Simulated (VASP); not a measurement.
IrC: single point with PBE

Crystal: IrC.

```
CELL_PARAMETERS angstrom
0.00000 2.55545 2.55545
2.55545 0.00000 2.55545
2.55545 2.55545 0.00000
ATOMIC_POSITIONS crystal
Ir 0.00000 0.00000 0.00000
C 0.75000 0.75000 0.75000
```

The cell was built by a generator and needn't be a form met in nature.

The cell isn't the ideal one: species swapped into the SiGe type (F-43m, No. 216).

```
Program                : VASP 6.6.1
Task                   : single point
Functional             : PBE
Potentials or basis    : VASP PAW PBE potentials, release 64 (Ir, C)
Cutoff                 : 520 eV
k mesh                 : 6 × 6 × 6
Occupations            : gaussian, width 0.1 eV
Spin                   : no spin polarisation
Dipole correction      : no
Further INCAR settings : ALGO = Fast; EDIFF = 1e-06; NBANDS = 14
```

```
Pressure               : -40.6 GPa
Band gap on the k mesh : none (metal or under the smearing width)
```

Levels at points of the mesh, in eV from the Fermi level:
```tsv
k point	band 3	band 4	band 5	band 6	band 7	band 8	band 9	band 10
(0.00, 0.00, 0.00)	-4.65	-4.65	-1.68	-1.68	2.60	4.57	4.57	4.57
(0.50, 0.00, 0.00)	-4.17	-4.17	-1.34	-1.34	-0.85	2.82	2.82	5.67
(0.50, 0.50, 0.00)	-2.83	-2.83	-1.95	-1.07	-0.45	0.64	0.64	7.76
```

Wall time 6.2 s on 1 thread of Intel(R) Xeon(R) 6975P-C (Granite Rapids) (shared host), peak memory 0.15 GiB.

Caveat: the pressure on the cell as given is tens of GPa. Spin-orbit coupling is left out, which matters for the levels of Ir.
